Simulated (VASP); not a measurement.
Input:

```xyz
63
Lattice="8.4870 0.0000 0.0000 0.0000 8.4870 0.0000 0.0000 0.0000 8.4870" Properties=species:S:1:pos:R:3 pbc="T T T"
Mg     4.2435     0.0000     0.0000
Mg     6.3652     2.1217     0.0000
Mg     6.3652     0.0000     2.1217
Mg     0.0000     0.0000     0.0000
Mg     2.1217     2.1217     0.0000
Mg     4.2812     4.1940     0.0248
Mg     6.3652     6.3652     0.0000
Mg     2.1217     0.0000     2.1217
Mg     4.2186     2.1096     2.1323
Mg     6.3701     4.2070     2.0813
Mg     4.2435     0.0000     4.2435
Mg     6.3652     2.1217     4.2435
Mg     6.3652     0.0000     6.3652
Mg     0.0000     4.2435     0.0000
Mg     2.1217     6.3652     0.0000
Mg     0.0000     2.1217     2.1217
Mg     2.0802     4.2905     2.0909
Mg     4.2482     6.3850     2.1684
Mg     0.0000     0.0000     4.2435
Mg     2.1217     2.1217     4.2435
Mg     6.3652     6.3652     4.2435
Mg     2.1217     0.0000     6.3652
Mg     4.2435     2.1217     6.3652
Mg     6.3652     4.2435     6.3652
Mg     0.0000     6.3652     2.1217
Mg     0.0000     4.2435     4.2435
Mg     2.1217     6.3652     4.2435
Mg     0.0000     2.1217     6.3652
Mg     2.1217     4.2435     6.3652
Mg     4.2435     6.3652     6.3652
Mg     0.0000     6.3652     6.3652
O      6.4122     2.1694     2.1170
O      0.0000     4.2435     2.1217
O      0.0000     2.1217     4.2435
O      2.0933     2.1035     2.1639
O      6.3967     6.3225     2.1375
O      0.0000     0.0000     2.1217
O      4.2857     2.0960     4.2393
O      6.3927     4.1999     4.2622
O      0.0000     6.3652     4.2435
O      6.3652     2.1217     6.3652
O      0.0000     4.2435     6.3652
O      0.0000     2.1217     0.0000
O      2.1314     6.3717     2.1680
O      4.2435     0.0000     2.1217
O      2.1565     4.2606     4.2041
O      4.2013     6.3420     4.2586
O      6.3652     0.0000     4.2435
O      2.1217     2.1217     6.3652
O      4.2435     4.2435     6.3652
O      6.3652     6.3652     6.3652
O      0.0000     0.0000     6.3652
O      4.2077     2.0813     0.0061
O      6.3523     4.2695    -0.0432
O      0.0000     6.3652     0.0000
O      2.1217     0.0000     4.2435
O      2.1217     6.3652     6.3652
O      4.2435     0.0000     6.3652
O      2.1634     4.2513     0.0403
O      4.2064     6.3846    -0.0167
O      6.3652     0.0000     0.0000
O      2.1217     0.0000     0.0000
Al     4.2605     4.2697     4.2159
```
Cell charge -1.

All values below come from PBE GGA, VASP's PBE PAW potentials (set 64) (plane waves; VASP). Run with PREC = Normal, LREAL = Auto, ISYM = 0, NELECT = 252.0, EDIFF = 1E-5, 400 eV cut-off, 1×1×1 Γ-centred mesh, Gaussian smearing of 0.050 eV, potentials Mg O Al.

The cell is charged, with a uniform compensating background. The supercell is sampled at Γ alone, which is coarse: total energies, pressure and levels can be off, energies of defects by several tenths of an eV.

### Question
The ions are relaxed. What does this cell relax into?

### Answer

```xyz
63
Lattice="8.4870 0.0000 0.0000 0.0000 8.4870 0.0000 0.0000 0.0000 8.4870" Properties=species:S:1:pos:R:3 pbc="T T T"
Mg     4.2428     8.4859     0.0087
Mg     6.3692     2.1159     0.0013
Mg     6.3663     8.4853     2.1188
Mg     0.0003     8.4860     8.4850
Mg     2.1193     2.1178     0.0044
Mg     4.2445     4.2409     8.4619
Mg     6.3680     6.3668     0.0023
Mg     2.1212     8.4860     2.1220
Mg     4.2447     2.1119     2.1231
Mg     6.3746     4.2413     2.1201
Mg     4.2454     8.4849     4.2456
Mg     6.3753     2.1123     4.2459
Mg     6.3720     8.4847     6.3706
Mg     0.0016     4.2434     0.0041
Mg     2.1195     6.3687     0.0047
Mg     0.0019     2.1218     2.1178
Mg     2.1156     4.2447     2.1230
Mg     4.2450     6.3718     2.1237
Mg     0.0006     8.4867     4.2480
Mg     2.1160     2.1137     4.2477
Mg     6.3753     6.3706     4.2476
Mg     2.1153     0.0002     6.3720
Mg     4.2450     2.1148     6.3753
Mg     6.3706     4.2410     6.3742
Mg     8.4859     6.3649     2.1189
Mg     0.0020     4.2425     4.2437
Mg     2.1150     6.3728     4.2494
Mg     0.0022     2.1153     6.3709
Mg     2.1206     4.2430     6.3753
Mg     4.2443     6.3680     6.3768
Mg     0.0011     6.3709     6.3719
O      6.3574     2.1293     2.1278
O      0.0011     4.2438     2.1421
O      0.0016     2.1464     4.2395
O      2.1321     2.1307     2.1302
O      6.3565     6.3542     2.1286
O      8.4868     8.4864     2.1276
O      4.2460     2.2489     4.2467
O      6.2384     4.2404     4.2464
O      0.0012     6.3392     4.2405
O      6.3575     2.1278     6.3638
O      0.0024     4.2431     6.3483
O      0.0016     2.1309     0.0050
O      2.1321     6.3566     2.1311
O      4.2437     8.4853     2.1459
O      2.2549     4.2434     4.2473
O      4.2461     6.2330     4.2487
O      6.3430     8.4849     4.2396
O      2.1329     2.1304     6.3653
O      4.2456     4.2406     6.2392
O      6.3574     6.3546     6.3652
O      0.0005     8.4865     6.3625
O      4.2434     2.1414     0.0068
O      6.3437     4.2412     0.0034
O      8.4868     6.3549     0.0059
O      2.1468     8.4865     4.2420
O      2.1323     6.3555     6.3664
O      4.2434     8.4851     6.3500
O      2.1457     4.2434     0.0062
O      4.2442     6.3411     0.0071
O      6.3563     8.4845     0.0060
O      2.1312     8.4868     0.0074
Al     4.2467     4.2417     4.2512
```
Cell charge -1.

### Question
How much energy does the relaxation gain?

### Answer
The energy (σ→0) changes by -11.6 meV/atom, in 8 ionic steps.

The cell is a supercell with a defect, built from MgO (rock salt): Al_Mg-vac_O, charge -1. The run is not spin-polarised, so no state with unpaired spins was tried.
